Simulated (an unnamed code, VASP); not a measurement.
# AlHNF (H-AlN-F chair bilayer, like faces together): VASP beside the unnamed code

Wanted: the spread between two codes on one cell, functional and k mesh. The cell is taken from a series of runs on this material, whose earlier steps may have relaxed or scaled it; both programs get it as it stands.

Program: the unnamed code. Level of theory: plane waves, with VASP 6.6.1 beside it; single point at PBEsol with D3(BJ). Results are calculated unless marked as measured.

## (1) Starting point

The cell holds 8 atoms: 2 F, 2 N, 2 Al and 2 H. Its edges and angles: a = 3.168 Å, b = 3.168 Å, c = 49.380 Å, α = 90.0°, β = 90.0°, γ = 120.0°. Vacuum lies along c.

## (2) the unnamed code: relaxation, PBEsol with D3(BJ)

The unnamed code runs on its PAW soft_1 files.

This run makes the geometry at which the two programs are then compared.

input.yaml

```yaml
crystal:
  lattice:
    - [3.168, 0.0, 0.0]
    - [-1.584, 2.7435684792, 0.0]
    - [0.0, 0.0, 49.3800000008]
  atoms:
    - { symbol: F, position: [0.6666666667, 0.3333333333, 0.4070473876] }
    - { symbol: "N", position: [0.6666666667, 0.3333333333, 0.4329688133] }
    - { symbol: Al, position: [0.3333333333, 0.6666666667, 0.4459295261] }
    - { symbol: H, position: [0.3333333333, 0.6666666667, 0.4767112191] }
    - { symbol: F, position: [0.0, 0.0, 0.5929526124] }
    - { symbol: "N", position: [0.0, 0.0, 0.5670311867] }
    - { symbol: Al, position: [0.6666666667, 0.3333333333, 0.5540704739] }
    - { symbol: H, position: [0.6666666667, 0.3333333333, 0.5232887809] }
  periodic: [true, true, false]
kpoints:
  mp_grid: { grid: [12, 12, 1] }
hamiltonian:
  xc: pbesol
  dispersion: d3bj
  pseudopotentials: { kind: paw, paw: { folder: soft_1 }, xc_functional: pbe }
scf:
  occupations: { method: fermi_dirac, width: 0.05 }
  convergence: { dr2_threshold: 1.0e-09 }
relax:
  f_tol: 0.004
  max_steps: 90
  cell: {}
output:
  write_potential: true
  write_density: true
  volumetric_format: npy
```

Run with:

```
$ dft run input.yaml --threads 4 --pin off --max-ram 6144MiB --backend cpu --events-out ev --progress --plain --runs-dir out
```

Numbers of over 12 decimals in the logs are rounded to 6 here.

Output:

```text
Warning: relax.cell: scf.convergence.dr2_threshold = 1e-9 eV is looser than the 2.17466708548e-10 eV advised for a relaxation that steers and ends on the stress (1e-10 eV for each atom of the cell: 8, times the square of relax.cell.stress_2d_tol = 0.05 N/m over 19.2 Å (the atoms' height at the walk's start and 5 Å past either face), 2.607e-2 GPa, over a crystal's default 0.05). What an SCF threshold leaves in a stress goes as its square root, and in the free energy as the threshold itself, and one threshold admits the most on a small cell: [figures from the program's tests cut] Set scf.convergence.dr2_threshold to 2.17466708548e-10 eV or tighter. [rest of the remark cut]
Engine: dft, aarch64-unknown-linux-gnu
Pseudopotentials: kind: paw
Pseudopotential: F, paw, valence charge 7, recommended cutoff 420 eV (normal), soft_1/F.paw
Pseudopotential: N, paw, valence charge 5, recommended cutoff 420 eV (normal), soft_1/N.paw
Pseudopotential: Al, paw, valence charge 3, recommended cutoff 420 eV (normal), soft_1/Al.paw
Pseudopotential: H, paw, valence charge 1, recommended cutoff 420 eV (normal), soft_1/H.paw
Functional definition: PBEsol
  exchange = pbesol_x
  correlation = pbesol_c
Crystal: 8 atoms, lattice volume = 429.192 Å³
Basis set: ecut = 420 eV, 8337 PW (Γ), exchange–correlation on 48×48×720 points (8 copies of the dense FFT grid, shifted against one another)
Bands: 24, of which v1, the nominal top of the filled ones, is band 16 counted from 1 (15 counted from 0)
Symmetry: 6 space group operations
Space group: P3m1 (ITA 156), of the structure as read, at distance tolerance 7.5e-5 Å
k-points: 19 of 144 (time reversal used)
Non-local potential: F, projectors of the file, l = 0: 2, l = 1: 2, l = 2: 1
Non-local potential: N, projectors of the file, l = 0: 2, l = 1: 2, l = 2: 1
Non-local potential: Al, projectors of the file, l = 0: 2, l = 1: 2, l = 2: 1
Non-local potential: H, projectors of the file, l = 0: 2, l = 1: 1
PAW form: soft (Blöchl's): semilocal exchange-correlation on the pseudo side does not see the compensation charge
PAW frozen core: F, regenerated for the run's functional, and the local potential with it (the file was generated under x = pbe(κ = 0.804, μ = 0.219515), c = pbe(β = 0.066725))
PAW frozen core: N, regenerated for the run's functional, and the local potential with it (the file was generated under x = pbe(κ = 0.804, μ = 0.219515), c = pbe(β = 0.066725))
PAW frozen core: Al, regenerated for the run's functional, and the local potential with it (the file was generated under x = pbe(κ = 0.804, μ = 0.219515), c = pbe(β = 0.066725))
PAW one-centre angular grid: F, 110 points (default); XC on 64 Gauss nodes
PAW one-centre angular grid: N, 110 points (default); XC on 64 Gauss nodes
PAW one-centre angular grid: Al, 110 points (default); XC on 64 Gauss nodes
PAW one-centre angular grid: H, 110 points (default); XC on 64 Gauss nodes
Initial density: superposition of atomic densities (neutral atoms: chi_scale 0, normalization atom)
Initial wavefunctions: pseudopotential atomic-orbital guess
Functional: x = pbesol(κ = 0.804, μ = 0.123457), c = pbesol(β = 0.046)
SCF iter   1: F=—  HF=-3438.937479 eV  |F-HF|=—  |Δ(HF+E_count)|=         —  Δρ=6.00e-2  dr2=1.04e1  ethr=3.10e-3  ⟨swp⟩=14.7  Hψ=4139  notcnv=0  defer=3
preconditioner: auto → Resta (q_TF=auto, 1.770 Å⁻¹)  ε∞=1.5  [insulator: Δε(μ)=4.750 eV  Ē_g=13.342 eV  σ=0.050 eV  W_gap=1.00  n_scr=26 (ndim 8)  ℏωp=9.5 eV  f_vac=0.754  D(μ)=0.00/eV (n_scr^D=0)  ε∞_Penn≈1.5  vacuum switching on, ρ_ref=1.3e-2 e/Å³]
SCF iter   2: F=—  HF=-3435.715513 eV  |F-HF|=—  |Δ(HF+E_count)|=    3.22e0  Δρ=2.27e-2  dr2=1.19e0  ethr=3.10e-3  ⟨swp⟩=4.1  Hψ=1148  notcnv=0  defer=68
SCF iter   3: F=—  HF=-3435.422135 eV  |F-HF|=—  |Δ(HF+E_count)|=   2.93e-1  Δρ=9.95e-3  dr2=2.33e-1  ethr=3.10e-3  ⟨swp⟩=3.0  Hψ=961  notcnv=0  defer=70
SCF iter   4: F=—  HF=-3435.375239 eV  |F-HF|=—  |Δ(HF+E_count)|=   4.69e-2  Δρ=2.73e-3  dr2=1.84e-2  ethr=7.27e-4  ⟨swp⟩=3.2  Hψ=989  notcnv=0  defer=70
SCF iter   5: F=—  HF=-3435.374982 eV  |F-HF|=—  |Δ(HF+E_count)|=   2.58e-4  Δρ=9.50e-4  dr2=3.57e-3  ethr=5.75e-5  ⟨swp⟩=2.7  Hψ=859  notcnv=0  defer=70
SCF iter   6: F=—  HF=-3435.374418 eV  |F-HF|=—  |Δ(HF+E_count)|=   5.64e-4  Δρ=2.57e-4  dr2=1.77e-4  ethr=1.12e-5  ⟨swp⟩=3.3  Hψ=874  notcnv=0  defer=68
[...]
SCF iter   3: F=—  HF=-3436.672836 eV  |F-HF|=—  |Δ(HF+E_count)|=   2.16e-8  Δρ=1.75e-5  dr2=4.68e-7  ethr=1.22e-8  ⟨swp⟩=2.6  Hψ=768  notcnv=0
SCF iter   4: F=—  HF=-3436.672776 eV  |F-HF|=—  |Δ(HF+E_count)|=   6.04e-5  Δρ=7.58e-6  dr2=1.19e-7  ethr=1.46e-9  ⟨swp⟩=3.3  Hψ=854  notcnv=0
SCF iter   5: F=—  HF=-3436.672776 eV  |F-HF|=—  |Δ(HF+E_count)|=   4.47e-8  Δρ=1.47e-6  dr2=2.65e-9  ethr=3.73e-10  ⟨swp⟩=2.9  Hψ=779  notcnv=0
SCF iter   6: F=-3436.672776 eV  HF=-3436.672776 eV  |F-HF|=6.50e-11  |Δ(HF+E_count)|=   6.30e-9  Δρ=2.59e-7  dr2=2.35e-10  ethr=3.13e-12  ⟨swp⟩=10.7  Hψ=3120  notcnv=0
SCF 10 converged in 6 iterations: F = -3436.672776 eV  dr2 = 2.35e-10
relax step  10: F+E_penalty+E_count = -3436.67277611 eV  Δ(F+E_penalty+E_count) = -1.149e-4 eV  max|allowed force component| = 1.146e-3 eV/Å  Δτ_max = 0.0002 Å  P = -0.003 N/m  Ω = 424.065 Å³  energy of the carried Pulay correction = +1.071e-4 eV  fix = [c, alpha, beta]  reactions: c -0.000 N/m  (6 SCF iters, accepted)
iter 1 solved again at ethr=2.42e-7 eV; its pass at ethr=3.10e-3 eV (dr2=7.76e-5 eV) is discarded
SCF iter   1: F=—  HF=-3436.672726 eV  |F-HF|=—  |Δ(HF+E_count)|=         —  Δρ=2.38e-6  dr2=3.69e-9  ethr=2.42e-7  ⟨swp⟩=5.5  Hψ=5989  notcnv=0
eigensolver tolerance schedule: the retry pair's looser diagonalisation over-reported the residual by 21051.19 of it (diagonalisation noise at an unbounded share of the residual, at the tolerance the schedule requests for it); recorded, not acted on — ethr = c·dr2/N_el stays at c = 1.0e-1
preconditioner: auto → Resta (q_TF=auto, 1.774 Å⁻¹)  ε∞=1.6  [insulator: Δε(μ)=3.176 eV  Ē_g=11.894 eV  σ=0.050 eV  W_gap=1.00  n_scr=26 (ndim 8)  ℏωp=9.5 eV  f_vac=0.767  D(μ)=0.00/eV (n_scr^D=0)  ε∞_Penn≈1.6  vacuum switching on, ρ_ref=1.0e-2 e/Å³]
SCF iter   2: F=—  HF=-3436.672642 eV  |F-HF|=—  |Δ(HF+E_count)|=   8.41e-5  Δρ=1.09e-6  dr2=1.36e-9  ethr=1.15e-11  ⟨swp⟩=5.5  Hψ=1549  notcnv=0
SCF iter   3: F=-3436.672642 eV  HF=-3436.672642 eV  |F-HF|=2.21e-10  |Δ(HF+E_count)|=  8.43e-10  Δρ=6.19e-7  dr2=5.49e-10  ethr=3.13e-12  ⟨swp⟩=18.4  Hψ=3836  notcnv=0
SCF 11 converged in 3 iterations: F = -3436.672642 eV  dr2 = 5.49e-10
relax step  11: F+E_penalty+E_count = -3436.67264209 eV  Δ(F+E_penalty+E_count) = +1.340e-4 eV  max|allowed force component| = 1.146e-3 eV/Å  Δτ_max = 0.0000 Å  P = -0.005 N/m  Ω = 424.065 Å³  fix = [c, alpha, beta]  reactions: c -0.000 N/m  stress off target by 5.03e-3 N/m on what of the cell is left free  SCF on the basis re-selected at this cell (its energy is not comparable with the rows above)  (3 SCF iters)
basis re-selected at this cell: Δ(F+E_penalty+E_count) = +1.340e-4 eV, ΔP = -0.002 N/m vs the last step (what re-selecting the basis moved, of the pressure what is left beyond the Pulay correction that the steps carried, after the strain that the cell walked since its last selection, with what the two solves' SCF thresholds leave and, on support functions, any second-order correction that the steps lacked; it is no m [...]
WARN: The output density's exchange-correlation potential varies sharply where the density is thin. Do not read a vacuum level from v_tot or v_xc, or from such a field of the output density. On a cell that repeats whose density bears no net charge and no dipole along the vacuum's axis use v_es (v_loc + v_h of the components); under efield.dipole_correction with no amplitude use v_es + v_field, which holds any externa [...]
SCF converged after 3 iterations
Free energy (F): -3436.672642 eV
Harris-Foulkes:  -3436.672642 eV  (|F-HF|=2.21e-10)
Internal energy: -3436.672642 eV  (E = F + TS)
E sigma→0 (E₀):  -3436.672642 eV
Fermi energy:    -5.980916 eV
--- Per-component energies (eV) ---
  E_band       = -480.429302
  E_kinetic    = 719.316251
  E_local      = -91900.541469  (includes V_loc(G=0)·N_el)
  E_nonlocal   = 267.250591
  E_hartree    = 45523.929773
  E_xc         = -358.707893
  E_vxc        = -422.833107  (∫ρ·V_xc dr)
  E_paw        = -1555.276987  (= ΣΔE_a)
  E_vpaw       = -191.480884  (= ΣTr[D̂ρ^β])
  E_aug_tail   = 0.001258  (compensation charges beyond the density's cutoff)
  E_ewald      = 43867.719893
  E_disp       = -0.543421  (pairwise vdW)
  E_core_change = 0.179361  (= ΣΔE_core)
  E_smearing   = -0.000000  (= −TS)
  E_closure    = 0.000000  (closes the sum)
  Σ components = -3436.672642   (vs F -3436.672642, Δ=0.00e0)
--- Forces (eV/Å), atoms counted from 1 ---
  atom   1  F     -0.00000000     0.00000000     0.00098166
  atom   2  N     -0.00000000     0.00000000    -0.00114663
  atom   3  Al    -0.00000000     0.00000000     0.00028021
  atom   4  H      0.00000000    -0.00000000    -0.00012546
  atom   5  F     -0.00000000     0.00000000    -0.00098170
  atom   6  N     -0.00000000     0.00000000     0.00113678
  atom   7  Al    -0.00000000     0.00000000    -0.00029654
  atom   8  H     -0.00000000     0.00000000     0.00014526
  max |Σ_I F_I| component: 6.42e-6 eV/Å
--- 2D stress c σ (N/m, compression-positive) ---
       -0.005025      -0.000000      -0.000000
       -0.000000      -0.005025      -0.000000
       -0.000000      -0.000000      -0.000000
  P = ½ c Tr σ = -0.0050 N/m
--- Band table (eV; the first three rows and the last of 19) ---
  k-point 0: bands = [... 12 lower, -8.1352, -8.1352, -8.1160, -8.1160, -4.4609, -4.2323, -2.6155, -1.6326 (-1.6326°), ... 4 higher]
  k-point 1: bands = [... 12 lower, -8.3306, -8.2493, -8.1751, -8.1558, -4.3261, -4.0533, -2.3634, -1.5199 (-1.5199°), ... 4 higher]
  k-point 2: bands = [... 12 lower, -8.7711, -8.3533, -8.2792, -8.2598, -4.0434, -3.7346, -1.7493, -1.2808 (-1.2808°), ... 4 higher]
  k-point 18: bands = [... 12 lower, -9.8646, -9.8428, -7.8250, -7.8103, -3.6230, -3.5936, -2.0083, -1.9066, ... 4 higher]
  ° read free of the cell's end (the report's vacuum.weakly_bound_levels)
--- Relaxed structure (9 steps of the walk, 9 accepted, 2 SCFs on fresh bases) ---
  F+E_penalty+E_count = -3436.67264209 eV   max|allowed force component| = 1.146e-3 eV/Å   (the final SCF, on the basis selected at the relaxed cell)
  cell:  # Å, volume = 424.0652 Å³
    - [3.149020, 0, 0]
    - [-1.574510, 2.727132, 0]
    - [0, 0, 49.3800000008]
  atoms:
    - { symbol: F, position: [0.666667, 0.333333, 0.410531] }
    - { symbol: N, position: [0.666667, 0.333333, 0.440117] }
    - { symbol: Al, position: [0.333333, 0.666667, 0.452460] }
    - { symbol: H, position: [0.333333, 0.666667, 0.484713] }
    - { symbol: F, position: [1.038821523525656e-17, -9.251858538489121e-17, 0.589470] }
    - { symbol: N, position: [3.0344858404998663e-18, -9.251858538489122e-17, 0.559868] }
    - { symbol: Al, position: [0.666667, 0.333333, 0.547544] }
    - { symbol: H, position: [0.666667, 0.333333, 0.515296] }
```

Run time: 58 s. Hardware: 4 threads of Arm Neoverse V1, shared host; peak memory 0.75 GiB.

[end of part 1 of 2]

[Lines on the potential files, build, host, timing and source positions are cut from VASP's logs without a mark.]

[Logs are printed without paths, hosts, clocks, repeated set-up lines and the standing remarks that a program may print on its own settings, such as how far it seeks lower states.]

[Hosts, paths, dates, database ids (printed as entryN), source tags and the programs' standing remarks are cut or masked in the printed files.]
